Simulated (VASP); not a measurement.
VASP runs on CsI (CsCl type) share one base input (PBE GGA, plane waves, VASP's PBE PAW potentials (set 64)) and change the settings named in each case.

### INCAR
```
SYSTEM=CsI
PREC=Accurate; ENCUT=550; LREAL=.False.
LASPH=.True.
EDIFF=1E-7; NELM=100; ALGO=Normal
LMAXMIX=4
ISMEAR=0; SIGMA=0.05
GGA=PE
ISIF=2
LWAVE=.False.; LCHARG=.False.
```

### POSCAR
```
CsI
1
    4.5700000000     0.0000000000     0.0000000000
    0.0000000000     4.5700000000     0.0000000000
    0.0000000000     0.0000000000     4.5700000000
Cs I
1 1
Direct
  0.0000000000   0.0000000000   0.0000000000
  0.5000000000   0.5000000000   0.5000000000
```

### KPOINTS
```
Automatic mesh
0
Gamma
5 5 5
0 0 0
```

POTCAR, in this order: Cs_sv I (PBE.64 set). Program: vasp_std.

```
change                                       electronic steps
-------------------------------------------  ----------------
base run                                                   13
LOPTICS = .TRUE., NBANDS = 9, NEDOS = 601                  14
LOPTICS = .TRUE., NBANDS = 10, NEDOS = 601                 14
LOPTICS = .TRUE., NBANDS = 12, NEDOS = 601                 13
LOPTICS = .TRUE., NBANDS = 16, NEDOS = 601                 13
LOPTICS = .TRUE., NBANDS = 24, NEDOS = 601                 14
LOPTICS = .TRUE., NBANDS = 40, NEDOS = 601                 14
LOPTICS = .TRUE., NBANDS = 72, NEDOS = 601                 13
LOPTICS = .TRUE., NBANDS = 136, NEDOS = 601                12
```

The compound is CsI in the CsCl type structure. The cell was not relaxed at this level.
